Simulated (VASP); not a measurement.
OSZICAR of a VASP run on CsI (CsCl type):

File OSZICAR:
```
       N       E                     dE             d eps       ncg     rms          rms(c)
DAV:   1     0.790820503028E+02    0.79082E+02   -0.55496E+03   480   0.911E+02
DAV:   2    -0.588057352614E-01   -0.79141E+02   -0.73165E+02   692   0.157E+02
DAV:   3    -0.623254896821E+01   -0.61737E+01   -0.61451E+01   608   0.491E+01
DAV:   4    -0.631760444076E+01   -0.85055E-01   -0.85025E-01   580   0.719E+00
DAV:   5    -0.631877489830E+01   -0.11705E-02   -0.11704E-02   592   0.843E-01    0.171E+00
DAV:   6    -0.621388901532E+01    0.10489E+00   -0.13746E-01   524   0.186E+00    0.126E+00
DAV:   7    -0.618779405204E+01    0.26095E-01   -0.10053E-01   524   0.160E+00    0.468E-01
DAV:   8    -0.618726419293E+01    0.52986E-03   -0.60436E-03   560   0.493E-01    0.122E-01
DAV:   9    -0.618719370608E+01    0.70487E-04   -0.32496E-04   556   0.137E-01    0.625E-02
DAV:  10    -0.618721440867E+01   -0.20703E-04   -0.10511E-04   576   0.490E-02    0.186E-02
DAV:  11    -0.618721106146E+01    0.33472E-05   -0.38305E-05   532   0.327E-02    0.352E-03
DAV:  12    -0.618721067683E+01    0.38463E-06   -0.25858E-06   544   0.104E-02    0.809E-04
DAV:  13    -0.618721070261E+01   -0.25783E-07   -0.20289E-07   584   0.287E-03    0.765E-04
DAV:  14    -0.618721069332E+01    0.92886E-08   -0.32894E-08   552   0.107E-03
   1 F= -.61872107E+01 E0= -.61872107E+01  d E =-.618721E+01
```

Problem. Which electronic solver shows in the log?

Solution. It is blocked Davidson (ALGO = Normal, or the opening steps of other solvers). The INCAR had ALGO = Normal.

Problem. Can the final energy be trusted as converged?

Solution. The run converged. It stopped with EDIFF = 1E-8, NELM = 100, NSW = 30 and EDIFFG = -0.001 after 1 ionic step (LDA (Ceperley-Alder, Perdew-Zunger), plane waves, VASP's LDA PAW potentials (set 64)).

The compound is CsI in the CsCl type structure. It was relaxed first, which changed the volume by -10 %. The start is the result of an earlier pass.
